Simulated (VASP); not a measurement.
# CsTeO3 (Pm-3m) in VASP: further runs

CsTeO3 is run at these levels: PBEsol; tasks: single point, relaxation of cell and atoms.

All numbers are computed with VASP 6.6.1; they aren't measurements. Logs are shortened: lines on timing, memory, paths and dates and some standing lists are left out, and cuts for length are marked.

## Step 1: The cell of the first run

Symmetry: Pm-3m, No. 221, cubic system. The conventional cell has a = 4.203 Å, b = 4.203 Å, c = 4.203 Å, α = 90.00°, β = 90.00°, γ = 90.00°. Cs (site symmetry m-3m) has 12 O at 2.97 Å and 8 Te at 3.64 Å within 3.9 Å. Within 2.8 Å of Te (site symmetry m-3m) lie 6 O at 2.10 Å. Within 2.8 Å of O (site symmetry 4/mmm) lie 2 Te at 2.10 Å.

## Step 2: Single point, PBEsol

Input file INCAR:

```
ALGO = Normal
EDIFF = 1E-6
ENCUT = 520
GGA = PS
ISIF = 2
ISMEAR = 1
LASPH = T
LCHARG = F
LREAL = F
LWAVE = F
NBANDS = 24
NELM = 80
PREC = Accurate
SIGMA = 0.05
```

Input file KPOINTS:

```
k-points
0
Gamma
  5 5 5
```

Input file POSCAR:

```
CsTeO3
1.0
    4.2032086211      0.0000000000      0.0000000000
    0.0000000000      4.2032086211      0.0000000000
    0.0000000000      0.0000000000      4.2032086211
Cs Te O
1 1 3
Direct
    0.0000000000      0.0000000000      0.0000000000
    0.5000000000      0.5000000000      0.5000000000
    0.5000000000      0.5000000000      0.0000000000
    0.0000000000      0.5000000000      0.5000000000
    0.5000000000      0.0000000000      0.5000000000
```

Potentials or basis: VASP PAW PBE potentials, release 64 (Cs_sv, Te, O).

Command:

```bash
cat potpaw_PBE.64/Cs_sv/POTCAR potpaw_PBE.64/Te/POTCAR potpaw_PBE.64/O/POTCAR > POTCAR
mpirun -np 1 vasp_std > vasp.out
```

OUTCAR:

```text
EDIFF = 1E-6
   ENCUT = 520
   GGA = PS
   ISIF = 2
   ISMEAR = 1
   LASPH = T
   LREAL = F
   NELM = 80
   PREC = Accurate

 ion  position               nearest neighbor table
   1  0.000  0.000  0.000-
   2  0.500  0.500  0.500-   3 2.10   4 2.10   5 2.10   3 2.10   5 2.10   4 2.10
   3  0.500  0.500  0.000-   2 2.10   2 2.10
   4  0.000  0.500  0.500-   2 2.10   2 2.10
   5  0.500  0.000  0.500-   2 2.10   2 2.10

  LATTYP: Found a simple cubic cell.
 ALAT       =     4.2032086211

  Lattice vectors:

 A1 = (   4.2032086211,   0.0000000000,   0.0000000000)
 A2 = (   0.0000000000,   4.2032086211,   0.0000000000)
 A3 = (   0.0000000000,   0.0000000000,   4.2032086211)

Analysis of symmetry for initial positions (statically):
=====================================================================
 Subroutine PRICEL returns:
 Original cell was already a primitive cell.

 Routine SETGRP: Setting up the symmetry group for a
 simple cubic supercell.

 Subroutine GETGRP returns: Found 48 space group operations
 (whereof 48 operations were pure point group operations)
 out of a pool of 48 trial point group operations.

The static configuration has the point symmetry O_h .

Analysis of symmetry for dynamics (positions and initial velocities):
=====================================================================
 Subroutine PRICEL returns:
 Original cell was already a primitive cell.

 Routine SETGRP: Setting up the symmetry group for a
 simple cubic supercell.

 Subroutine GETGRP returns: Found 48 space group operations
 (whereof 48 operations were pure point group operations)
 out of a pool of 48 trial point group operations.

The dynamic configuration has the point symmetry O_h .

 Subroutine INISYM returns: Found 48 space group operations
 (whereof 48 operations are pure point group operations),
 and found     1 'primitive' translations

----------------------------------------------------------------------------------------

                                     Primitive cell

  volume of cell :      74.2579

  direct lattice vectors                    reciprocal lattice vectors
     4.203208621  0.000000000  0.000000000     0.237913482  0.000000000  0.000000000
     0.000000000  4.203208621  0.000000000     0.000000000  0.237913482  0.000000000
     0.000000000  0.000000000  4.203208621     0.000000000  0.000000000  0.237913482

  length of vectors
     4.203208621  4.203208621  4.203208621     0.237913482  0.237913482  0.237913482

  position of ions in fractional coordinates (direct lattice)
     0.000000000  0.000000000  0.000000000
     0.500000000  0.500000000  0.500000000
     0.500000000  0.500000000  0.000000000
     0.000000000  0.500000000  0.500000000
     0.500000000  0.000000000  0.500000000

  ion indices of the primitive-cell ions
   primitive index   ion index
                 1           1
                 2           2
                 3           3
                 4           4
                 5           5

----------------------------------------------------------------------------------------

 KPOINTS: k-points

Automatic generation of k-mesh.
 Grid dimensions read from file:
 generate k-points for:    5    5    5

 Generating k-lattice:

  Cartesian coordinates                     Fractional coordinates (reciprocal lattice)
     0.047582696  0.000000000  0.000000000     0.200000000  0.000000000  0.000000000
     0.000000000  0.047582696  0.000000000     0.000000000  0.200000000  0.000000000
     0.000000000  0.000000000  0.047582696     0.000000000  0.000000000  0.200000000

  Length of vectors
     0.047582696  0.047582696  0.047582696

  Shift w.r.t. Gamma in fractional coordinates (k-lattice)
     0.000000000  0.000000000  0.000000000

 Subroutine IBZKPT returns following result:
 ===========================================

 Found     10 irreducible k-points:

 Following reciprocal coordinates:
            Coordinates               Weight
  0.000000  0.000000  0.000000      1.000000
  0.200000  0.000000  0.000000      6.000000
  0.400000  0.000000  0.000000      6.000000
  0.200000  0.200000  0.000000     12.000000
  0.400000  0.200000  0.000000     24.000000
  0.400000  0.400000  0.000000     12.000000
  0.200000  0.200000  0.200000      8.000000
  0.400000  0.200000  0.200000     24.000000
  0.400000  0.400000  0.200000     24.000000
  0.400000  0.400000  0.400000      8.000000
   k-points           NKPTS =     10   k-points in BZ     NKDIM =     10   number of bands    NBANDS=     24
   number of dos      NEDOS =    301   number of ions     NIONS =      5
   total plane-waves  NPLWV =  32768
   dimension x,y,z NGX =    32 NGY =   32 NGZ =   32
   dimension x,y,z NGXF=    64 NGYF=   64 NGZF=   64
   ions per type =               1   1   3
   NGX,Y,Z   is equivalent  to a cutoff of  12.66, 12.66, 12.66 a.u.
   NGXF,Y,Z  is equivalent  to a cutoff of  25.31, 25.31, 25.31 a.u.
 SYSTEM =  unknown system
[... 23 lines left out ...]
   EFERMI =   0.00;   METHOD = LEGACY
   ISMEAR =     1;   SIGMA  =   0.05  broadening in eV -4-tet -1-fermi 0-gaus
   EFERMI_NEDOS =   21; number of points for ismear=-14 and -15
   IALGO  =     38    algorithm
   IMIX   =      4    mixing-type and parameters
     AMIX     =   0.40;   BMIX     =  1.00
     AMIX_MAG =   1.60;   BMIX_MAG =  1.00
  volume/ion in A,a.u.               =      14.85       100.22
  Fermi-wavevector in a.u.,A,eV,Ry     =   1.249296  2.360826 21.235149  1.560739
  Thomas-Fermi vector in A             =   2.383343
   LORBIT       =      0    0 simple, 1 ext, 2 COOP (PROOUT), +10 PAW based schemes
   GGA     = PS    functional components
   LHFCALC =     F    Hartree Fock is set to
   AEXX    =    0.0000 exact exchange contribution
   IVDW    =     0    specifies the selected vdW correction
   LEPSILON=     F    determine dielectric tensor
   LRPA    =     F    only Hartree local field effects (RPA)
 non-spin polarized calculation
 Methfessel and Paxton  Order N= 1 SIGMA  =   0.05
  energy-cutoff  :      520.00
  volume of cell :       74.26
 maximum number of plane-waves:      2007
 NGX is ok and might be reduce to    32
   NGX = 15   NGY = 15   NGZ = 15

 number of electron      32.9999989 magnetization

 Free energy of the ion-electron system (eV)
  ---------------------------------------------------
  ext. energy  EPLUGINS =         0.00000000
  ---------------------------------------------------
  free energy    TOTEN  =       -25.74108103 eV

  energy without entropy =      -25.74029758  energy(sigma->0) =      -25.74081988

 E-fermi :   4.3856     XC(G=0): -11.0753

 val. band max:        4.3069160326   @ k =   0.4000   0.2000   0.0000
 cond. band min:       4.4044441850   @ k =   0.4000   0.2000   0.2000
 fundamental gap:      0.0975281524
 Fermi energy:         4.3856082951

 k-point     1 :       0.0000    0.0000    0.0000
  band No.  band energies     occupation
      1     -15.4901      2.00000
      2     -13.3343      2.00000
      3     -12.1356      2.00000
      4     -12.1356      2.00000
      5      -3.2174      2.00000
      6      -3.2174      2.00000
[... 16 lines left out ...]
     23      12.5019      0.00000
     24      12.9892      0.00000

 k-point     2 :       0.2000    0.0000    0.0000
  band No.  band energies     occupation
      1     -15.2861      2.00000
      2     -13.4434      2.00000
      3     -12.3605      2.00000
      4     -12.1294      2.00000
      5      -4.1256      2.00000
      6      -3.0430      2.00000
[... 16 lines left out ...]
     23      12.6139      0.00000
     24      13.4442      0.00000

 k-point     3 :       0.4000    0.0000    0.0000
  band No.  band energies     occupation
      1     -14.7192      2.00000
      2     -13.9567      2.00000
      3     -12.6092      2.00000
      4     -12.1194      2.00000
      5      -4.8603      2.00000
      6      -2.6658      2.00000
[... 16 lines left out ...]
     23      13.4752      0.00000
     24      15.0142      0.00000
[... 136 lines left out ...]
 k-point     9 :       0.4000    0.4000    0.2000
  band No.  band energies     occupation
      1     -14.1182      2.00000
      2     -13.5368      2.00000
      3     -12.9189      2.00000
      4     -12.7513      2.00000
      5      -7.5826      2.00000
      6      -2.0158      2.00000
[... 16 lines left out ...]
     23      14.1089      0.00000
     24      14.5670      0.00000

 k-point    10 :       0.4000    0.4000    0.4000
  band No.  band energies     occupation
      1     -14.0035      2.00000
      2     -13.2421      2.00000
      3     -12.8910      2.00000
      4     -12.8910      2.00000
      5      -8.6168      2.00000
      6      -2.3288      2.00000
[... 16 lines left out ...]
     23      14.1751      0.00000
     24      15.8132      0.00000

------------------------ aborting loop because EDIFF is reached ----------------------------------------

  FORCE on cell =-STRESS in cart. coord.  units (eV):
  Direction    XX          YY          ZZ          XY          YZ          ZX
  --------------------------------------------------------------------------------------
  -------------------------------------------------------------------------------------
  Total        0.0000031      0.0000031      0.0000031     -0.0000000      0.0000000      0.0000000
  in kB        0.0000660      0.0000660      0.0000660     -0.0000000      0.0000000      0.0000000
  external PRESSURE =       0.0000660 kB  Pullay stress =       0.0000000 kB

 VOLUME and BASIS-vectors are now :
 -----------------------------------------------------------------------------
  energy-cutoff  :      520.00
  volume of cell :       74.26
      direct lattice vectors                 reciprocal lattice vectors
     4.203208621  0.000000000  0.000000000     0.237913482  0.000000000  0.000000000
     0.000000000  4.203208621  0.000000000     0.000000000  0.237913482  0.000000000
     0.000000000  0.000000000  4.203208621     0.000000000  0.000000000  0.237913482

 POSITION                                       TOTAL-FORCE (eV/Angst)
 -----------------------------------------------------------------------------------
      0.00000      0.00000      0.00000         0.000000      0.000000      0.000000
      2.10160      2.10160      2.10160         0.000000      0.000000      0.000000
      2.10160      2.10160      0.00000         0.000000      0.000000      0.000000
      0.00000      2.10160      2.10160         0.000000      0.000000      0.000000
      2.10160      0.00000      2.10160         0.000000      0.000000      0.000000
 -----------------------------------------------------------------------------------
    total drift:                                0.000000     -0.000000     -0.000000

  FREE ENERGIE OF THE ION-ELECTRON SYSTEM (eV)
  ---------------------------------------------------
  free  energy   TOTEN  =       -25.7410810295 eV

  energy  without entropy=      -25.7402975823  energy(sigma->0) =      -25.74081988
```

It took 15 s on 1 thread of Intel Xeon Platinum 8488C (Sapphire Rapids), shared host; peak memory 0.18 GiB.

What came out:

| Item | Value |
| --- | --- |
| Free energy | -25.7411 eV |
| Pressure | 0.0 GPa |

Levels at points of the mesh, in eV from the Fermi level:
| k point | band 13 | band 14 | band 15 | band 16 | band 17 | band 18 | band 19 | band 20 | band 21 | band 22 |
| --- | --- | --- | --- | --- | --- | --- | --- | --- | --- | --- |
| (0.00, 0.00, 0.00) | -1.54 | -1.54 | -0.74 | -0.74 | -0.74 | 6.41 | 6.41 | 7.93 | 7.93 | 7.93 |

Caveat: the PAW data sets were made with another functional, which shifts forces and pressure a little; spin-orbit coupling is left out, which moves the levels of the heavy elements; an odd number of electrons without spin polarisation forces a metal; a magnetic or distorted state may lie lower.

## Step 3: Single point, PBEsol

This run uses another cell than the first one, of 14.70 Å³/atom, 0.990 times its volume.

Input file INCAR:

```
  ALGO = Normal
  EDIFF = 1E-6
  ENCUT = 520
  GGA = PS
  ISIF = 2
  ISMEAR = 1
  LASPH = T
  LCHARG = F
  LREAL = F
  LWAVE = F
  NBANDS = 24
  NELM = 60
  PREC = Accurate
  SIGMA = 0.05
```

KPOINTS is that of step 2.

Changes to POSCAR since step 2:

```diff
@@ -2,5 +2,5 @@
 1.0
-    4.2032086211      0.0000000000      0.0000000000
-    0.0000000000      4.2032086211      0.0000000000
-    0.0000000000      0.0000000000      4.2032086211
+    4.1891509622      0.0000000000      0.0000000000
+    0.0000000000      4.1891509622      0.0000000000
+    0.0000000000      0.0000000000      4.1891509622
 Cs Te O
```

Potentials or basis: VASP PAW PBE potentials, release 64 (Cs_sv, Te, O).

Command:

```bash
cat potpaw_PBE.64/Cs_sv/POTCAR potpaw_PBE.64/Te/POTCAR potpaw_PBE.64/O/POTCAR > POTCAR
mpirun -np 1 vasp_std > vasp.out
```

It took 15 s on 1 thread of Intel Xeon Platinum 8488C (Sapphire Rapids), shared host; peak memory 0.18 GiB.

The run converged. Its results:

- Free energy: -25.7372 eV
- Pressure: 1.3 GPa

Levels at points of the mesh, in eV from the Fermi level:
| k point | band 13 | band 14 | band 15 | band 16 | band 17 | band 18 | band 19 | band 20 | band 21 | band 22 |
| --- | --- | --- | --- | --- | --- | --- | --- | --- | --- | --- |
| (0.00, 0.00, 0.00) | -1.62 | -1.62 | -0.79 | -0.79 | -0.79 | 6.35 | 6.35 | 7.88 | 7.88 | 7.88 |

Caveat: the PAW data sets were made with another functional, which shifts forces and pressure a little; spin-orbit coupling is left out, which moves the levels of the heavy elements; an odd number of electrons without spin polarisation forces a metal; a magnetic or distorted state may lie lower.

## Step 4: Single point, PBEsol

Input file INCAR:

```
SYSTEM = CsTeO3
PREC = Accurate ; ENCUT = 520
EDIFF = 1E-6 ; ISMEAR = 1
SIGMA = 0.05 ; LREAL = .FALSE.
LASPH = .TRUE. ; NELM = 60
ALGO = Normal ; ISIF = 2
LWAVE = .FALSE. ; LCHARG = .FALSE.
GGA = PS ; NBANDS = 24
```

Input file KPOINTS:

```
Automatic mesh
0
G
  5 5 5
  0 0 0
```

Changes to POSCAR since step 3:

```diff
@@ -2,5 +2,5 @@
 1.0
-    4.1891509622      0.0000000000      0.0000000000
-    0.0000000000      4.1891509622      0.0000000000
-    0.0000000000      0.0000000000      4.1891509622
+    4.2032086211      0.0000000000      0.0000000000
+    0.0000000000      4.2032086211      0.0000000000
+    0.0000000000      0.0000000000      4.2032086211
 Cs Te O
```

Command:

```bash
cat potpaw_PBE.64/Cs_sv/POTCAR potpaw_PBE.64/Te/POTCAR potpaw_PBE.64/O/POTCAR > POTCAR
mpirun -np 1 vasp_std > vasp.out
```

It took 15 s on 1 thread of Intel Xeon Platinum 8488C (Sapphire Rapids), shared host; peak memory 0.18 GiB.

The run converged. Its results:

| Property | Result |
| --- | --- |
| Free energy | -25.7411 eV |
| Pressure | 0.0 GPa |

Levels at points of the mesh, in eV from the Fermi level:
```csv
k point,band 14,band 15,band 16,band 17,band 18,band 19,band 20,band 21
"(0.00, 0.00, 0.00)",-1.54,-0.74,-0.74,-0.74,6.41,6.41,7.93,7.93
```

Caveat: the PAW data sets were made with another functional, which shifts forces and pressure a little; spin-orbit coupling is left out, which moves the levels of the heavy elements; an odd number of electrons without spin polarisation forces a metal; a magnetic or distorted state may lie lower.

## Step 5: Single point, PBEsol

This run uses another cell than the first one, of 15.00 Å³/atom, 1.010 times its volume.

Input file INCAR:

```
ALGO = Normal ; EDIFF = 1E-6
ENCUT = 520 ; GGA = PS
ISIF = 2 ; ISMEAR = 1
LASPH = True ; LCHARG = False
LREAL = False ; LWAVE = False
NBANDS = 24 ; NELM = 100
PREC = Accurate ; SIGMA = 0.05
```

Input file KPOINTS:

```
k-points
0
Gamma
  5 5 5
```

Changes to POSCAR since step 4:

```diff
@@ -2,5 +2,5 @@
 1.0
-    4.2032086211      0.0000000000      0.0000000000
-    0.0000000000      4.2032086211      0.0000000000
-    0.0000000000      0.0000000000      4.2032086211
+    4.2171728720      0.0000000000      0.0000000000
+    0.0000000000      4.2171728720      0.0000000000
+    0.0000000000      0.0000000000      4.2171728720
 Cs Te O
```

Command:

```bash
cat potpaw_PBE.64/Cs_sv/POTCAR potpaw_PBE.64/Te/POTCAR potpaw_PBE.64/O/POTCAR > POTCAR
mpirun -np 1 vasp_std > vasp.out
```

Run time: 17 s. Hardware: 1 thread of Intel Xeon Platinum 8488C (Sapphire Rapids), shared host; peak memory 0.18 GiB.

The run converged. Its results:

```yaml
Free_energy: -25.7389 eV
Pressure: -1.2 GPa
```

Levels at points of the mesh, in eV from the Fermi level:
| k point | band 14 | band 15 | band 16 | band 17 | band 18 | band 19 | band 20 | band 21 |
| --- | --- | --- | --- | --- | --- | --- | --- | --- |
| (0.00, 0.00, 0.00) | -1.46 | -0.69 | -0.69 | -0.69 | 6.47 | 6.47 | 7.98 | 7.98 |

Caveat: the PAW data sets were made with another functional, which shifts forces and pressure a little; spin-orbit coupling is left out, which moves the levels of the heavy elements; an odd number of electrons without spin polarisation forces a metal; a magnetic or distorted state may lie lower.

## Step 6: Relaxation of cell and atoms, PBEsol

Input file INCAR:

```
SYSTEM = CsTeO3
  PREC = Accurate
  ENCUT = 600
  EDIFF = 1E-7
  ISMEAR = 1
  SIGMA = 0.05
  LREAL = .FALSE.
  LASPH = .TRUE.
  NELM = 80
  ALGO = Normal
  ISIF = 3
  LWAVE = .FALSE.
  LCHARG = .FALSE.
  GGA = PS
  IBRION = 2
  NSW = 60
  EDIFFG = -0.02
```

Input file KPOINTS:

```
Automatic mesh
0
G
  5 5 5
  0 0 0
```

Changes to POSCAR since step 5:

```diff
@@ -2,5 +2,5 @@
 1.0
-    4.2171728720      0.0000000000      0.0000000000
-    0.0000000000      4.2171728720      0.0000000000
-    0.0000000000      0.0000000000      4.2171728720
+    4.2032086211      0.0000000000      0.0000000000
+    0.0000000000      4.2032086211      0.0000000000
+    0.0000000000      0.0000000000      4.2032086211
 Cs Te O
```

Potentials or basis: VASP PAW PBE potentials, release 64 (Cs_sv, Te, O).

Command:

```bash
cat potpaw_PBE.64/Cs_sv/POTCAR potpaw_PBE.64/Te/POTCAR potpaw_PBE.64/O/POTCAR > POTCAR
mpirun -np 1 vasp_std > vasp.out
```

Run time: 29 s. Hardware: 1 thread of Intel Xeon Platinum 8488C (Sapphire Rapids), shared host; peak memory 0.21 GiB.

Results (log left out):

```yaml
Free_energy: -25.7475 eV
Pressure_after_relaxing: -0.1 GPa
```

Final structure:
```
Cs Te O
1.0
     4.20321    0.00000    0.00000
     0.00000    4.20321    0.00000
     0.00000    0.00000    4.20321
Cs Te O
1 1 3
Direct
  0.00000 0.00000 0.00000
  0.50000 0.50000 0.50000
  0.50000 0.50000 0.00000
  0.00000 0.50000 0.50000
  0.50000 0.00000 0.50000
```

Levels at points of the mesh, in eV from the Fermi level:
```csv
k point,band 15,band 16,band 17,band 18,band 19,band 20
"(0.00, 0.00, 0.00)",-0.74,-0.74,-0.74,6.41,6.41,7.94
```

Caveat: the relaxation stopped at its first step, so nothing moved; the PAW data sets were made with another functional, which shifts forces and pressure a little; spin-orbit coupling is left out, which moves the levels of the heavy elements; an odd number of electrons without spin polarisation forces a metal; a magnetic or distorted state may lie lower.

## Step 7: Overview

| task | cell | cutoff (eV) | gap on the mesh (eV) | pressure (GPa) |
| --- | --- | --- | --- | --- |
| single point | a = 4.203 Å, 5 atoms | 520 | none | 0.0 |
| single point | a = 4.189 Å, 5 atoms | 520 | none | 1.3 |
| single point | a = 4.217 Å, 5 atoms | 520 | none | -1.2 |
| relaxation of cell and atoms | relaxed from a = 4.203 Å, 5 atoms | 600 | none | -0.1 |

Alike in all rows: level PBEsol; potentials or basis VASP PAW PBE potentials, release 64 (Cs_sv, Te, O); no spin polarisation; k mesh 5 × 5 × 5; smearing methfessel-paxton 0.05 eV.

Caveats: the PAW data sets were made with another functional, which shifts forces and pressure a little; spin-orbit coupling is left out, which moves the levels of the heavy elements; an odd number of electrons without spin polarisation forces a metal; a magnetic or distorted state may lie lower; the relaxation stopped at its first step, so nothing moved (some runs).

Total energies depend on the potentials used, so only differences within one code and one set of settings carry meaning.
